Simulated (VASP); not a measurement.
# Ge₂Sb₂Te₅: convergence, self-consistent run

Ge₂Sb₂Te₅, P3m1 (no. 156), 9 atoms in the cell. PBEsol; PAW potentials Te, Sb, Ge_d (PBE set). VASP 6.6.1. The cell is changed on purpose: last atom moved by 0.08 Å along z, cell strained by +1.5% along z.

Wanted: energy within 2 meV/atom; forces within 0.01 eV/Å.

What the run is for: forces; Accuracy asked: standard.

POSCAR:
```
Ge2Sb2Te5
1.0
    4.2940644248      0.0000000000      0.0000000000
   -2.1470322124      3.7187688774      0.0000000000
    0.0000000000      0.0000000000     17.3578661900
Te Sb Ge
5 2 2
Direct
    0.6666666700      0.3333333300      0.4198920000
    0.3333333300      0.6666666700      0.5801080000
    0.3333333300      0.6666666700      0.2015420000
    0.6666666700      0.3333333300      0.7984580000
    0.0000000000      0.0000000000      0.0000000000
    0.0000000000      0.0000000000      0.3200680000
    0.0000000000      0.0000000000      0.6799320000
    0.6666666700      0.3333333300      0.1028950000
    0.3333333300      0.6666666700      0.9017829900
```

The series start from Plane-wave cutoff (eV): 400; k-point mesh: 6 × 6 × 2; Precision mode (PREC): Accurate; Electronic threshold (eV): 1e-6; Bands in all (NBANDS): 51; Aspherical gradient terms in the spheres (LASPH): yes; Projection operators (LREAL): Auto, ROPT -0.00025; Electronic algorithm: ALGO=Normal; Support grid and gradient cutoff: ADDGRID=False GGA_COMPAT=False; Density mixing: defaults. Each series keeps the choices made before it, and each single choice may use up half of a tolerance.

## Plane-wave cutoff (eV)

| Plane-wave cutoff (eV) | Energy less reference (meV/atom) | Forces, largest deviation (eV/Å) | SCF iterations | Time (s) |
|---|---|---|---|---|
| 250 | 17.7 | 0.006 | 19 | 31 |
| 310 | 0.7 | 0.005 | 18 | 44 |
| 360 | 0.6 | 0.009 | 19 | 58 |
| 400 | 0.8 | 0.011 | 18 | 55 |
| 460 | 0.4 | 0.008 | 18 | 80 |
| 540 | 0.4 | 0.002 | 19 | 129 |
| 650 (reference) | 0.0 | 0.000 | 18 | 123 |

## k-point mesh

| k-point mesh | Energy less reference (meV/atom) | Forces, largest deviation (eV/Å) | SCF iterations | Time (s) |
|---|---|---|---|---|
| 2 × 2 × 1 | 244.8 | 0.910 | 28 | 50 |
| 3 × 3 × 1 | -0.9 | 0.296 | 31 | 85 |
| 4 × 4 × 1 | -10.9 | 0.144 | 19 | 48 |
| 5 × 5 × 1 | -6.7 | 0.078 | 20 | 63 |
| 6 × 6 × 2 | -0.6 | 0.038 | 19 | 129 |
| 8 × 8 × 2 | -0.2 | 0.008 | 18 | 158 |
| 9 × 9 × 2 (reference) | 0.0 | 0.000 | 18 | 186 |

## Precision mode (PREC)

| Precision mode (PREC) | Energy less reference (meV/atom) | Forces, largest deviation (eV/Å) | SCF iterations | Time (s) |
|---|---|---|---|---|
| SingleN | -1.8 | 0.049 | 18 | 52 |
| Normal | -0.2 | 0.011 | 18 | 65 |
| Single | 0.0 | 0.005 | 18 | 172 |
| Accurate (reference) | 0.0 | 0.000 | 18 | 186 |

## Electronic threshold (eV)

| Electronic threshold (eV) | Energy less reference (meV/atom) | Forces, largest deviation (eV/Å) | SCF iterations | Time (s) |
|---|---|---|---|---|
| 0.001 | 0.0 | 0.011 | 11 | 117 |
| 0.0001 | 0.0 | 0.011 | 11 | 118 |
| 1e-5 | 0.0 | 0.002 | 15 | 149 |
| 1e-6 | 0.0 | 0.001 | 18 | 172 |
| 1e-7 | 0.0 | 0.000 | 22 | 218 |
| 1e-8 (reference) | 0.0 | 0.000 | 24 | 257 |

## Bands in all (NBANDS)

| Bands in all (NBANDS) | Energy less reference (meV/atom) | Forces, largest deviation (eV/Å) | SCF iterations | Time (s) |
|---|---|---|---|---|
| 35 | 0.0 | 0.003 | 17 | 124 |
| 36 | 0.0 | 0.004 | 15 | 112 |
| 38 | 0.0 | 0.004 | 18 | 135 |
| 41 | 0.0 | 0.003 | 18 | 136 |
| 51 | 0.0 | 0.002 | 15 | 149 |
| 68 (reference) | 0.0 | 0.000 | 14 | 171 |

## Aspherical gradient terms in the spheres (LASPH)

| Aspherical gradient terms in the spheres (LASPH) | Energy less reference (meV/atom) | Forces, largest deviation (eV/Å) | SCF iterations | Time (s) |
|---|---|---|---|---|
| no | 0.2 | 0.001 | 18 | 112 |
| yes (reference) | 0.0 | 0.000 | 17 | 124 |

## Projection operators (LREAL)

| Projection operators (LREAL) | Energy less reference (meV/atom) | Forces, largest deviation (eV/Å) | SCF iterations | Time (s) |
|---|---|---|---|---|
| Auto, ROPT -0.005 | -8.0 | 0.060 | 18 | 110 |
| Auto, ROPT -0.002 | -2.3 | 0.136 | 18 | 104 |
| Auto, ROPT -0.001 | -1.1 | 0.017 | 18 | 99 |
| Auto, ROPT -0.0005 | -1.1 | 0.017 | 18 | 113 |
| Auto, ROPT -0.00025 | -0.4 | 0.002 | 18 | 112 |
| Auto, ROPT -0.0001 | -0.5 | 0.002 | 18 | 124 |
| False (reference) | 0.0 | 0.000 | 18 | 102 |

## Electronic algorithm

| Electronic algorithm | Energy less reference (meV/atom) | Forces, largest deviation (eV/Å) | SCF iterations | Time (s) |
|---|---|---|---|---|
| ALGO=Normal | 0.0 | 0.000 | 18 | 112 |
| ALGO=Fast | 0.0 | 0.004 | 39 | 236 |
| ALGO=VeryFast | no result | no result | 120 | 754 |
| ALGO=All ISEARCH=1 | 0.0 | 0.012 | 40 | 200 |
| ALGO=All ISEARCH=0 | 0.0 | 0.012 | 40 | 186 |
| ALGO=Damped TIME=0.4 | no result | no result | 120 | 462 |
| ALGO=Damped TIME=0.1 | 0.1 | 0.005 | 105 | 385 |

## Support grid and gradient cutoff

| Support grid and gradient cutoff | Energy less reference (meV/atom) | Forces, largest deviation (eV/Å) | SCF iterations | Time (s) |
|---|---|---|---|---|
| ADDGRID=False GGA_COMPAT=False | 0.0 | 0.000 | 18 | 112 |
| ADDGRID=True GGA_COMPAT=False | 0.0 | 0.003 | 18 | 150 |
| ADDGRID=False GGA_COMPAT=True | -0.1 | 0.003 | 18 | 147 |

## Density mixing

| Density mixing | Energy less reference (meV/atom) | Forces, largest deviation (eV/Å) | SCF iterations | Time (s) |
|---|---|---|---|---|
| defaults | 0.0 | 0.000 | 18 | 112 |
| AMIX=0.4 IMIX=1 | 0.0 | 0.002 | 16 | 111 |
| WC=0 | 0.0 | 0.002 | 15 | 117 |
| MIXPRE=0 | 0.0 | 0.003 | 16 | 118 |
| AMIX=0.1 | 0.0 | 0.006 | 19 | 131 |
| BMIX=0.5 | 0.0 | 0.003 | 22 | 192 |
| INIMIX=0 | 0.0 | 0.005 | 26 | 183 |

## Question

The rows run from the loosest to the tightest. For each series: choose the loosest value from which every tighter one stays within half of the tolerance; for a choice without an order, such as the algorithm, keep the first row unless others stay within half of the tolerance and are at least 30 % faster, and then take the fastest.

## Answer

- Plane-wave cutoff (eV): 540
- k-point mesh: 9 × 9 × 2, the tightest run, since the next looser one already misses (convergence isn't shown beyond it)
- Precision mode (PREC): Single
- Electronic threshold (eV): 1e-5
- Bands in all (NBANDS): 35
- Aspherical gradient terms in the spheres (LASPH): no
- Projection operators (LREAL): Auto, ROPT -0.00025
- Electronic algorithm: ALGO=Normal
- Support grid and gradient cutoff: ADDGRID=False GGA_COMPAT=False
- Density mixing: defaults

## All choices together

| Input | Energy less reference (meV/atom) | Forces, largest deviation (eV/Å) | Time (s) |
|---|---|---|---|
| the program's defaults (naive) | -10.1 | 0.144 | 4.5 |
| chosen settings | -0.2 | 0.005 | 112 |
| reference settings throughout | 0.0 | 0.000 | 332 |

The chosen settings stay within the tolerance of the reference run, but the reference itself isn't shown to be converged in: k-point mesh.

## The input

INCAR:
```
SYSTEM = Ge2Sb2Te5
ADDGRID = .FALSE.
ALGO = Normal
EDIFF = 1E-5
EFERMI = MIDGAP
ENCUT = 540
GGA = PS
GGA_COMPAT = .FALSE.
ISIF = 2
ISMEAR = 0
KPAR = 2
LASPH = .FALSE.
LCHARG = .FALSE.
LREAL = Auto
LWAVE = .FALSE.
NBANDS = 35
NELM = 120
PREC = Single
ROPT = -0.00025 -0.00025 -0.00025
SIGMA = 0.03
```

KPOINTS:
```
Automatic mesh
0
Gamma
  9 9 2
  0 0 0
```

Commands:
```
cat potpaw_PBE.64/Te/POTCAR potpaw_PBE.64/Sb/POTCAR potpaw_PBE.64/Ge_d/POTCAR > POTCAR
mpirun -np 2 vasp_std > vasp.out
```

The chosen input took VASP 6.6.1 112 s on 2 cores (Intel Xeon 6975P-C (Granite Rapids)), a shared host.

## An input that fails: cutoff far too low

It runs to its end, but against the starting run it is off by 1913.0 meV/atom in the energy, 0.269 eV/Å in the forces.

Changed tags against the starting input:
```
- NELM = 120
- ENCUT = 400
+ NELM = 86
+ ENCUT = 170
```
